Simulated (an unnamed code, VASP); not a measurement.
# Si7Ge: VASP beside the unnamed code, part 2 of 2

One calculation is typed for both programs; each brings its own data sets. How far apart do they land? The cell is taken from a series of runs on this material, whose earlier steps may have relaxed, scaled, displaced or heated it; both programs get it as it stands.

VASP 6.6.1 and the unnamed code.

So far: Set-up; VASP: relaxation of cell and atoms, r2SCAN.

### Step 3. The unnamed code: relaxation of cell and atoms, r2SCAN

Level of this step: the unnamed code beside VASP: Kohn-Sham DFT, plane waves, r2SCAN (unnamed code).

The unnamed code runs on its PAW soft_1 files.

The same cell, functional, mesh and smearing now go to the unnamed code.

Contents of input.yaml:

```yaml
crystal:
  lattice:
    - [0.0, 5.4585, 5.4585]
    - [5.4585, 0.0, 5.4585]
    - [5.4585, 5.4585, 0.0]
  atoms:
    - { symbol: Ge, position: [0.75, 0.25, 0.25] }
    - { symbol: Ge, position: [0.75, 0.25, 0.75] }
    - { symbol: Si, position: [0.25, 0.25, 0.25] }
    - { symbol: Si, position: [0.375, 0.375, 0.375] }
    - { symbol: Si, position: [0.25, 0.25, 0.75] }
    - { symbol: Si, position: [0.375, 0.375, 0.875] }
    - { symbol: Si, position: [0.25, 0.75, 0.25] }
    - { symbol: Si, position: [0.375, 0.875, 0.375] }
    - { symbol: Si, position: [0.25, 0.75, 0.75] }
    - { symbol: Si, position: [0.375, 0.875, 0.875] }
    - { symbol: Si, position: [0.875, 0.375, 0.375] }
    - { symbol: Si, position: [0.875, 0.375, 0.875] }
    - { symbol: Si, position: [0.75, 0.75, 0.25] }
    - { symbol: Si, position: [0.875, 0.875, 0.375] }
    - { symbol: Si, position: [0.75, 0.75, 0.75] }
    - { symbol: Si, position: [0.875, 0.875, 0.875] }
kpoints:
  mp_grid: { grid: [4, 4, 4] }
scf:
  occupations: { method: fermi_dirac, width: 0.02 }
hamiltonian:
  xc: r2scan
  pseudopotentials: { kind: paw, paw: { folder: soft_1 } }
basis:
  ecutwfc: 600
output:
  forces: true
  stress: true
  write_density: true
  write_potential: true
  elf: true
  volumetric_format: npy
relax:
  f_tol: 0.005
  max_steps: 70
  cell: { stress_tol: 0.02, p_target: 0 }
```

Started as:

```bash
> dft run input.yaml --threads 4 --pin off --max-ram 10240MiB --backend cpu --events-out ev --progress --plain --runs-dir out
```

Numbers of over 12 decimals in the logs are rounded to 6 here.

The log of the run:

```text
Engine: dft, aarch64-unknown-linux-gnu
Pseudopotentials: kind: paw
Pseudopotential: Ge, paw, valence charge 14, recommended cutoff 500 eV (meta_gga), soft_1/Ge.paw
Pseudopotential: Si, paw, valence charge 4, recommended cutoff 500 eV (meta_gga), soft_1/Si.paw
Functional definition: r2SCAN
  parameter k0 = 0.174
  parameter k1 = 0.065
  parameter a1 = 4.9479
  exchange = r2scan_x(k0 = k0, k1 = k1, a1 = a1)
  correlation = r2scan_c
Crystal: 16 atoms, lattice volume = 325.274 Å³
Basis set: ecut = 600 eV, 10969 PW (Γ), exchange–correlation on 256×256×256 points (64 copies of the dense FFT grid, shifted against one another)
Bands: 58, of which v1, the nominal top of the filled ones, is band 42 counted from 1 (41 counted from 0)
Symmetry: 8 space group operations
Space group: Amm2 (ITA 38), of the structure as read, at distance tolerance 6.9e-5 Å
k-points: 18 of 64 (time reversal used)
Non-local potential: Ge, projectors of the file, l = 0: 2, l = 1: 2, l = 2: 3, l = 3: 1
Non-local potential: Si, projectors of the file, l = 0: 2, l = 1: 2, l = 2: 1
PAW form: soft (Blöchl's): semilocal exchange-correlation on the pseudo side does not see the compensation charge
PAW frozen core: Ge, regenerated for the run's functional (the file was generated under x = pbe(κ = 0.804, μ = 0.219515), c = pbe(β = 0.066725))
PAW frozen core: Si, regenerated for the run's functional (the file was generated under x = pbe(κ = 0.804, μ = 0.219515), c = pbe(β = 0.066725))
PAW one-centre angular grid: Ge, 590 points (default); XC on 160 Gauss nodes
PAW one-centre angular grid: Si, 302 points (default); XC on 160 Gauss nodes
Initial density: superposition of atomic densities (chi_scale 0.1, normalization cell, long waves kept (reshape's long-wave potential 0.03 eV rms))
Initial wavefunctions: pseudopotential atomic-orbital guess
Functional: x = r2scan, c = r2scan; τ floored in thin density (d = 2e-4 eV/Å³)
SCF iter   1: F=—  HF=-17552.403144 eV  |F-HF|=—  |Δ(HF+E_count)|=         —  Δρ=4.51e-2  dr2=5.70e0  dr2_τ=9.72e-2  ethr=3.10e-3  ⟨swp⟩=8.9  Hψ=5504  notcnv=0  defer=13
preconditioner: auto → Resta (q_TF=auto, 2.177 Å⁻¹)  ε∞=4.7  [insulator: Δε(μ)=0.886 eV  Ē_g=8.591 eV  σ=0.020 eV  W_gap=1.00  n_scr=58 (ndim 8)  ℏωp=16.5 eV  f_vac=0.000  D(μ)=0.00/eV (n_scr^D=0)  ε∞_Penn≈4.7]
SCF iter   2: F=—  HF=-17552.475199 eV  |F-HF|=—  |Δ(HF+E_count)|=   7.21e-2  Δρ=2.74e-2  dr2=2.17e0  dr2_τ=5.54e-3  ethr=3.10e-3  ⟨swp⟩=2.4  Hψ=1360  notcnv=0  defer=157
SCF iter   3: F=—  HF=-17552.628089 eV  |F-HF|=—  |Δ(HF+E_count)|=   1.53e-1  Δρ=2.19e-3  dr2=2.27e-2  dr2_τ=1.73e-4  ethr=2.58e-3  ⟨swp⟩=3.6  Hψ=1596  notcnv=0  defer=157
SCF iter   4: F=—  HF=-17552.634446 eV  |F-HF|=—  |Δ(HF+E_count)|=   6.36e-3  Δρ=7.43e-4  dr2=1.41e-3  dr2_τ=2.56e-5  ethr=2.70e-5  ⟨swp⟩=2.9  Hψ=1842  notcnv=0  defer=157
SCF iter   5: F=—  HF=-17552.635427 eV  |F-HF|=—  |Δ(HF+E_count)|=   9.80e-4  Δρ=3.32e-4  dr2=3.73e-4  dr2_τ=5.47e-6  ethr=1.68e-6  ⟨swp⟩=2.0  Hψ=1773  notcnv=0  defer=157
SCF iter   6: F=—  HF=-17552.634759 eV  |F-HF|=—  |Δ(HF+E_count)|=   6.67e-4  Δρ=7.11e-5  dr2=1.12e-5  dr2_τ=1.61e-7  ethr=4.44e-7  ⟨swp⟩=2.0  Hψ=1643  notcnv=0  defer=157
SCF iter   7: F=—  HF=-17552.634850 eV  |F-HF|=—  |Δ(HF+E_count)|=   9.09e-5  Δρ=9.43e-6  dr2=3.14e-7  dr2_τ=4.93e-9  ethr=1.34e-8  ⟨swp⟩=2.1  Hψ=1615  notcnv=0  defer=157
SCF iter   8: F=-17552.634850 eV  HF=-17552.634850 eV  |F-HF|=1.98e-8  |Δ(HF+E_count)|=   7.18e-8  Δρ=2.40e-6  dr2=2.65e-8  dr2_τ=3.20e-10  ethr=1.19e-10  ⟨swp⟩=10.0  Hψ=6833  notcnv=0
SCF 1 converged in 8 iterations: F = -17552.634850 eV  dr2 = 2.65e-8
  greatest PAW one-centre occupation: 0.998 electrons in one spin orbital (limit 2), on the Ge atom at site 1 (counted from 0), in its partial waves of l = 2
relax step   1: F+E_penalty+E_count = -17552.63485032 eV  Δ(F+E_penalty+E_count) = +0.000e0 eV  max|allowed force component| = 4.788e-1 eV/Å  Δτ_max = 0.0000 Å  P = +0.525 GPa  Ω = 325.274 Å³  (8 SCF iters, dr2 threshold 1.00e-7 eV, accepted)
[...]
relax step   4: F+E_penalty+E_count = -17552.67077934 eV  Δ(F+E_penalty+E_count) = -7.192e-6 eV  max|allowed force component| = 5.018e-4 eV/Å  Δτ_max = 0.0004 Å  P = -0.000 GPa  Ω = 327.033 Å³  energy of the carried Pulay correction = -1.173e-4 eV  (5 SCF iters, dr2 threshold 2.05e-9 eV, accepted)
[...]
relax step   5: F+E_penalty+E_count = -17552.67088831 eV  Δ(F+E_penalty+E_count) = -1.090e-4 eV  max|allowed force component| = 5.012e-4 eV/Å  Δτ_max = 0.0000 Å  P = -0.000 GPa  Ω = 327.033 Å³  stress off target by 1.92e-3 GPa  SCF on the basis re-selected at this cell (its energy is not comparable with the rows above)  (5 SCF iters)
basis re-selected at this cell: Δ(F+E_penalty+E_count) = -1.090e-4 eV, ΔP = +0.000 GPa vs the last step (what re-selecting the basis moved, of the pressure what is left beyond the Pulay correction that the steps carried, after the strain that the cell walked since its last selection, with what the two solves' SCF thresholds leave and, on support functions, any second-order correction that the steps lacked; it is no m [...]
SCF converged after 5 iterations
Free energy (F): -17552.670888 eV
Harris-Foulkes:  -17552.670888 eV  (|F-HF|=7.28e-12)
Internal energy: -17552.670888 eV  (E = F + TS)
E sigma→0 (E₀):  -17552.670888 eV
Fermi energy:    6.770160 eV
--- Per-component energies (eV) ---
  E_band       = -299.340321
  E_kinetic    = 754.215028
  E_local      = -6094.438343  (includes V_loc(G=0)·N_el)
  E_nonlocal   = 746.793525
  E_hartree    = 2868.276697
  E_xc         = -868.865480
  E_vxc        = -846.731466  (∫ρ·V_xc dr)
  E_paw        = -11310.901675  (= ΣΔE_a)
  E_vpaw       = -630.373564  (= ΣTr[D̂ρ^β])
  E_aug_tail   = 0.000121  (compensation charges beyond the density's cutoff)
  E_vtau       = 34.641035  (kinetic-family band-sum trace: ∫τ·v_τ [+ j·A + Jᵃ·Aᵃ] dr)
  E_ewald      = -3644.509177
  E_core_change = -3.241584  (= ΣΔE_core)
  E_smearing   = -0.000000  (= −TS)
  E_closure    = 0.000000  (closes the sum)
  Σ components = -17552.670888   (vs F -17552.670888, Δ=0.00e0)
--- Forces (eV/Å), atoms counted from 1 ---
  atom   1  Ge    -0.00000000    -0.00000000     0.00035258
  atom   2  Ge    -0.00000000    -0.00000000     0.00035258
  atom   3  Si     0.00008931    -0.00008931     0.00022695
  atom   4  Si     0.00004566    -0.00004566    -0.00050119
  atom   5  Si     0.00008931    -0.00008931     0.00022695
  atom   6  Si     0.00004566    -0.00004566    -0.00050119
  atom   7  Si    -0.00000000    -0.00000000     0.00032701
  atom   8  Si     0.00000000     0.00000000    -0.00004204
  atom   9  Si    -0.00000000    -0.00000000     0.00032701
  atom  10  Si     0.00000000     0.00000000    -0.00004204
  atom  11  Si     0.00000000     0.00000000    -0.00008865
  atom  12  Si     0.00000000     0.00000000    -0.00008865
  atom  13  Si    -0.00008931     0.00008931     0.00022695
  atom  14  Si    -0.00004566     0.00004566    -0.00050119
  atom  15  Si    -0.00008931     0.00008931     0.00022695
  atom  16  Si    -0.00004566     0.00004566    -0.00050119
  max |Σ_I F_I| component: 8.32e-7 eV/Å
--- Stress (GPa, compression-positive) ---
       -0.000151       0.001765      -0.000000
        0.001765      -0.000151      -0.000000
       -0.000000      -0.000000      -0.000435
  P = ⅓ Tr σ = -0.0002 GPa (-0.002 kbar)
--- Band table (eV; the first three rows and the last of 18) ---
  k-point 0: bands = [... 38 lower, 5.1837, 6.3991, 6.4054, 6.4185, 7.1106, 7.2638, 7.3519, 7.3636, ... 12 higher]
  k-point 1: bands = [... 38 lower, 5.2261, 5.2344, 6.0949, 6.0967, 7.4199, 7.5013, 7.5866, 8.1640, ... 12 higher]
  k-point 2: bands = [... 38 lower, 5.5840, 5.5840, 5.5847, 5.5847, 8.0028, 8.0028, 8.2118, 8.2118, ... 12 higher]
  k-point 17: bands = [... 38 lower, 4.9036, 4.9048, 5.0379, 5.0610, 7.6207, 7.7805, 8.9881, 8.9891, ... 12 higher]
--- Relaxed structure (4 steps of the walk, 4 accepted, 1 SCFs on fresh bases) ---
  F+E_penalty+E_count = -17552.67088831 eV   max|allowed force component| = 5.012e-4 eV/Å   (the final SCF, on the basis selected at the relaxed cell)
  cell:  # Å, volume = 327.0330 Å³
    - [0.000198696, 5.468452, 5.468053]
    - [5.468452, 0.000198696, 5.468053]
    - [5.468651, 5.468651, 0]
  atoms:
    - { symbol: Ge, position: [0.750022, 0.250022, 0.249978] }
    - { symbol: Ge, position: [0.750022, 0.250022, 0.749978] }
    - { symbol: Si, position: [0.249964, 0.250060, 0.249988] }
    - { symbol: Si, position: [0.371145, 0.376420, 0.376217] }
    - { symbol: Si, position: [0.249964, 0.250060, 0.749988] }
    - { symbol: Si, position: [0.371145, 0.376420, 0.876217] }
    - { symbol: Si, position: [0.249967, 0.749967, 0.250033] }
    - { symbol: Si, position: [0.374884, 0.874884, 0.375116] }
    - { symbol: Si, position: [0.249967, 0.749967, 0.750033] }
    - { symbol: Si, position: [0.374884, 0.874884, 0.875116] }
    - { symbol: Si, position: [0.877538, 0.377538, 0.372462] }
    - { symbol: Si, position: [0.877538, 0.377538, 0.872462] }
    - { symbol: Si, position: [0.750060, 0.749964, 0.249988] }
    - { symbol: Si, position: [0.876420, 0.871145, 0.376217] }
    - { symbol: Si, position: [0.750060, 0.749964, 0.749988] }
    - { symbol: Si, position: [0.876420, 0.871145, 0.876217] }
```

Together with a second run for the bands and any earlier pass of the relaxation (not shown), it took 2.9 min on 4 threads of Arm Neoverse V1, shared host.

In the SCF lines HF is the Harris–Foulkes energy and dr2 the Hartree energy of the density residual, in eV; the loop may stop once dr2 is under the threshold and the program's other checks hold. Hψ counts applications of the Hamiltonian.

### Step 4. Side by side

Known differences besides the potentials themselves: VASP keeps PBE cores, the unnamed code makes them for the functional; the cutoff is 600 eV in the unnamed code and 550 eV in VASP; the unnamed code adds a Pulay correction to the stress that steers its cell, VASP none. Total energies have different zeros and are not compared.

Both answers:

| quantity | unnamed code | VASP | difference |
| --- | --- | --- | --- |
| volume (Å³) | 327.03 | 326.46 | +0.17 % |
| edge a after relaxation, in the typed setting (Å) | 7.733 | 7.729 | +0.06 % |

### Step 5. What came out

| Item | Value |
| --- | --- |
| difference in volume (relaxation of cell and atoms, r2SCAN) | 0.17 % |

**Reading.** The difference in volume is 0.17 % (relaxation of cell and atoms, r2SCAN), within the 1.2 % picked in this series as the mark of a large difference, as far as the stopping tolerances let one tell. How closely two codes agree says nothing of how well the functional describes the real material.

[Lines on the potential files, build, host, timing and source positions are cut from VASP's logs without a mark.]

[Logs are printed without paths, hosts, clocks, repeated set-up lines and the standing remarks that a program may print on its own settings, such as how far it seeks lower states.]

[Hosts, paths, dates, database ids (printed as entryN), source tags and the programs' standing remarks are cut or masked in the printed files.]

[VASP runs that did not converge can be left out without a line of their own.]
